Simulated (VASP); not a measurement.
VASP runs on PIr2 (space group Fm-3m) share one base input (PBEsol GGA, plane waves, VASP's PBE PAW potentials (set 64)) and change the settings named in each case.

POSCAR:
```
PIr2
1
    0.0000000000     2.7787450000     2.7787450000
    2.7787450000     0.0000000000     2.7787450000
    2.7787450000     2.7787450000     0.0000000000
P Ir
1 2
Direct
  0.0000000000   0.0000000000   0.0000000000
  0.2500000000   0.2500000000   0.2500000000
  0.7500000000   0.7500000000   0.7500000000
```

**INCAR**
```
SYSTEM = PIr2
PREC = Accurate
ENCUT = 550
EDIFF = 1E-7
NELM = 100
ALGO = Normal
LREAL = .FALSE.
LASPH = .TRUE.
ISMEAR = 1
SIGMA = 0.1
GGA = PS
LMAXMIX = 6
LWAVE = .FALSE.
LCHARG = .FALSE.
ISIF = 2
```

### KPOINTS
```
Automatic mesh
0
Gamma
8 8 8
0 0 0
```

POTCAR, in this order: P Ir (PBE.64 set). Program: vasp_std.

| change | electronic steps |
|---|---|
| base run | 13 |
| NBANDS = 13, NEDOS = 601 | 13 |
| NBANDS = 14, NEDOS = 601 | 13 |
| NBANDS = 16, NEDOS = 601 | 13 |
| NBANDS = 20, NEDOS = 601 | 13 |
| NBANDS = 28, NEDOS = 601 | 14 |
| NBANDS = 44, NEDOS = 601 | 14 |
| NBANDS = 76, NEDOS = 601 | 12 |
| NBANDS = 140, NEDOS = 601 | 13 |

The structure comes from a computed database's PIr2 entry (Fm-3m); how it stands against other phases isn't given here. The cell was not relaxed at this level. The electron count is odd and the run is not spin-polarised, which forces a metal.
